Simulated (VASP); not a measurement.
Ni5C2, a slab with vacuum:

```xyz
7
Lattice="2.4920 0.0000 0.0000 -1.2460 2.1581 0.0000 0.0000 0.0000 23.1860" Properties=species:S:1:pos:R:3 pbc="T T T"
Ni    0.0000    0.0000    6.5000
Ni    0.0000    1.4388    8.5340
Ni    1.2460    0.7194   10.5680
Ni    0.0000    0.0000   12.6020
Ni    0.0000    1.4388   14.6360
C     0.0000    1.4388   16.6860
C     1.2460    0.7194   16.6860
```

The cell was built by a generator and needn't be a form met in nature.

Base run:

```yaml
Program: VASP 6.6.1
Functional: PBE
Potentials_or_basis: VASP PAW PBE potentials, release 64 (Ni, C)
Cutoff: 520 eV
k_mesh: 12 × 12 × 1
Occupations: fermi-dirac, width 0.05 eV
Spin: collinear spin, ferromagnetic start
Starting_moments: "[1.0, 1.0, 1.0, 1.0, 1.0, 0.0, 0.0] μB"
```

Its results: band gap on the k mesh none (metal or under the smearing width); net moment 3.13 μB per cell; site moments Ni +0.69, +0.70, +0.66, +0.62, +0.51; C -0.02, +0.04 μB; largest force 0.371 eV/Å.

The run is repeated on the same cell with these changes: functional from PBE to LDA; potentials or basis from VASP PAW PBE potentials, release 64 (Ni, C) to VASP PAW LDA potentials, release 64 (Ni, C). What comes out?

Band gap on the k mesh none (metal or under the smearing width); net moment 2.70 μB per cell; site moments Ni +0.59, +0.61, +0.56, +0.51, +0.43; C -0.01, +0.03 μB; largest force 0.743 eV/Å.

Wall-clock times with 7 atoms in the input: LDA single point, 8 min; PBE single point, 9.9 min. They ran on one MPI rank of Intel Xeon Platinum 8488C (Sapphire Rapids). Launch command: `mpirun -np 1 vasp_std > vasp.out`. This isn't a like-for-like benchmark. The hosts were shared, so the times are rough.
